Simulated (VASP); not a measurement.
A VASP calculation is set up with these files.

File KPOINTS:
```
Automatic mesh
0
Gamma
3 3 4
0.5 0.5 0.5
```

### POSCAR
```
Ti3Al
1
    5.7477000000     0.0000000000     0.0000000000
   -2.8738500000     4.9776540000     0.0000000000
    0.0000000000     0.0000000000     4.6305500000
Ti Al
6 2
Direct
  0.8393130000   0.6661410000   0.2499050000
  0.1855240000   0.3394130000   0.7530580000
  0.1588690000   0.8302700000   0.7201260000
  0.8165640000   0.1708160000   0.2727020000
  0.3613580000   0.1755590000   0.2311060000
  0.6607490000   0.8279450000   0.7467970000
  0.3095990000   0.6489400000   0.2719120000
  0.6680230000   0.3409150000   0.7543950000
```

### INCAR
```
SYSTEM = Ti3Al
PREC = Accurate; ENCUT = 300; LREAL = .False.
LASPH = .True.
EDIFF = 1E-6; NELM = 100; ALGO = Normal
LMAXMIX = 4
ISMEAR = -1; SIGMA = 0.1
GGA = PE
ISIF = 2
LWAVE = .False.; LCHARG = .False.
```

POTCAR, in this order: Ti_sv Al (PBE.64 set). Program: vasp_std.

**Question.** Write an equivalent input for the unnamed code.

**Answer.** One equivalent input (not run):
Unnamed-code input:
```yaml
crystal:
  lattice:
    - [5.7477000, 0.0000000, 0.0000000]
    - [-2.8738500, 4.9776540, 0.0000000]
    - [0.0000000, 0.0000000, 4.6305500]
  atoms:
    - { symbol: Ti, position: [0.8393130, 0.6661410, 0.2499050] }
    - { symbol: Ti, position: [0.1855240, 0.3394130, 0.7530580] }
    - { symbol: Ti, position: [0.1588690, 0.8302700, 0.7201260] }
    - { symbol: Ti, position: [0.8165640, 0.1708160, 0.2727020] }
    - { symbol: Ti, position: [0.3613580, 0.1755590, 0.2311060] }
    - { symbol: Ti, position: [0.6607490, 0.8279450, 0.7467970] }
    - { symbol: Al, position: [0.3095990, 0.6489400, 0.2719120] }
    - { symbol: Al, position: [0.6680230, 0.3409150, 0.7543950] }
kpoints:
  mp_grid: { grid: [3, 3, 4], shift: [0.5, 0.5, 0.5] }
hamiltonian:
  xc: pbe
  pseudopotentials: { kind: paw }
scf:
  occupations: { method: fermi_dirac, width: 0.1 }
  max_iter: 100
output: { forces: true, stress: true, eigenvalues: true }
```
The two are equivalent in intent, not identical: each code has its own PAW files, so the cut-off isn't converted (ENCUT is set for VASP's; basis.ecutwfc is left out, and the unnamed code then takes the one that its files recommend); the unnamed code stops its SCF on the density residual and VASP on the energy change (EDIFF).

The structure comes from a computed database's Ti3Al entry; how it stands against other phases isn't given here. The cell was not relaxed at this level, atoms are displaced from their ideal sites. The k-mesh is coarse (spacing up to 0.42 per Å, 2π included), so the numbers may not be converged in it.
